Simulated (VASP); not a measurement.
Method: PBEsol GGA with spin-orbit coupling, VASP's PBE PAW potentials (set 64) (plane waves; VASP).

A VASP calculation is set up with these files.

File KPOINTS_OPT:
```
k-points along high-symmetry lines
8
Line-mode
Reciprocal
  0.000000   0.000000   0.000000 ! GAMMA
  0.500000   0.000000   0.500000 ! X

  0.500000   0.000000   0.500000 ! X
  0.625000   0.250000   0.625000 ! U

  0.375000   0.375000   0.750000 ! K
  0.000000   0.000000   0.000000 ! GAMMA

  0.000000   0.000000   0.000000 ! GAMMA
  0.500000   0.500000   0.500000 ! L

  0.500000   0.500000   0.500000 ! L
  0.500000   0.250000   0.750000 ! W

  0.500000   0.250000   0.750000 ! W
  0.500000   0.000000   0.500000 ! X
```

POSCAR:
```
Mg2Ge
1.0
  0.0000000000   3.1778672954   3.1778672954
  3.1778672954   0.0000000000   3.1778672954
  3.1778672954   3.1778672954   0.0000000000
Mg Ge
2 1
direct
  0.2500000000   0.2500000000   0.2500000000
  0.7500000000   0.7500000000   0.7500000000
  0.0000000000   0.0000000000   0.0000000000
```

File KPOINTS:
```
Automatic
0
Gamma
 6 6 6
0 0 0
```

**INCAR**
```
SYSTEM = Mg2Ge
PREC = Accurate; ENCUT = 400; LREAL = .FALSE.
LASPH = .TRUE.
EDIFF = 1E-6; NELM = 100; ALGO = Normal
LMAXMIX = 4
ISMEAR = 0; SIGMA = 0.05
GGA = PS; GGA_COMPAT = .FALSE.
MAGMOM = 9*0; LSORBIT = .TRUE.
LWAVE = .FALSE.; LCHARG = .FALSE.
```

POTCAR, in this order: Mg Ge_d (PBE.64 set). Program: vasp_ncl.

The run wrote:

File OSZICAR:
```
       N       E                     dE             d eps       ncg     rms          rms(c)
DAV:   1     0.110758872978E+03    0.11076E+03   -0.75650E+03   968   0.207E+03
DAV:   2     0.862158029287E+01   -0.10214E+03   -0.98789E+02   858   0.517E+02
DAV:   3    -0.908089922190E+01   -0.17702E+02   -0.17441E+02  1016   0.137E+02
DAV:   4    -0.975378264036E+01   -0.67288E+00   -0.67223E+00   954   0.303E+01
DAV:   5    -0.976791599051E+01   -0.14133E-01   -0.14131E-01  1006   0.468E+00    0.335E+00
DAV:   6    -0.932735431032E+01    0.44056E+00   -0.55320E-01   994   0.397E+00    0.172E+00
DAV:   7    -0.923113411407E+01    0.96220E-01   -0.30074E-01   970   0.398E+00    0.519E-01
DAV:   8    -0.922975095107E+01    0.13832E-02   -0.20068E-02  1014   0.213E+00    0.312E-01
DAV:   9    -0.922953561507E+01    0.21534E-03   -0.58595E-04   980   0.288E-01    0.855E-02
DAV:  10    -0.922944016753E+01    0.95448E-04   -0.87772E-04  1088   0.492E-01    0.243E-02
DAV:  11    -0.922942800661E+01    0.12161E-04   -0.20808E-04   976   0.105E-01    0.124E-02
DAV:  12    -0.922942124769E+01    0.67589E-05   -0.22344E-05   814   0.304E-02    0.419E-03
DAV:  13    -0.922942119352E+01    0.54174E-07   -0.21922E-06   864   0.161E-02
   1 F= -.92294212E+01 E0= -.92291075E+01  d E =-.627447E-03  mag=    -0.0000    -0.0000    -0.0000
       N       E                     dE             ncg
       N       E                     dE             ncg
       N       E                     dE             ncg
```

OUTCAR:
```
------------------------ aborting loop because EDIFF is reached ----------------------------------------
  FORCE on cell =-STRESS in cart. coord.  units (eV):
  Direction    XX          YY          ZZ          XY          YZ          ZX
  --------------------------------------------------------------------------------------
  Total       -0.0301663     -0.0301663     -0.0301663     -0.0000000     -0.0000000      0.0000000
  in kB       -0.7530009     -0.7530009     -0.7530009     -0.0000000     -0.0000000      0.0000000
  external PRESSURE =      -0.7530009 kB  Pullay stress =       0.0000000 kB
  volume of cell :       64.19
      direct lattice vectors                 reciprocal lattice vectors
     0.000000000  3.177867295  3.177867295    -0.157338225  0.157338225  0.157338225
     3.177867295  0.000000000  3.177867295     0.157338225 -0.157338225  0.157338225
     3.177867295  3.177867295  0.000000000     0.157338225  0.157338225 -0.157338225
  FREE ENERGIE OF THE ION-ELECTRON SYSTEM (eV)
  ---------------------------------------------------
  free  energy   TOTEN  =        -9.2294211935 eV

  energy  without entropy=       -9.2287937465  energy(sigma->0) =       -9.22910747

 Ion:    1  E_soc:     -0.0000625

 Ion:    2  E_soc:     -0.0000625

 Ion:    3  E_soc:     -0.0191744
```
(Selected blocks of OUTCAR.)

The compound is Mg2Ge in the antifluorite structure. It was relaxed first.
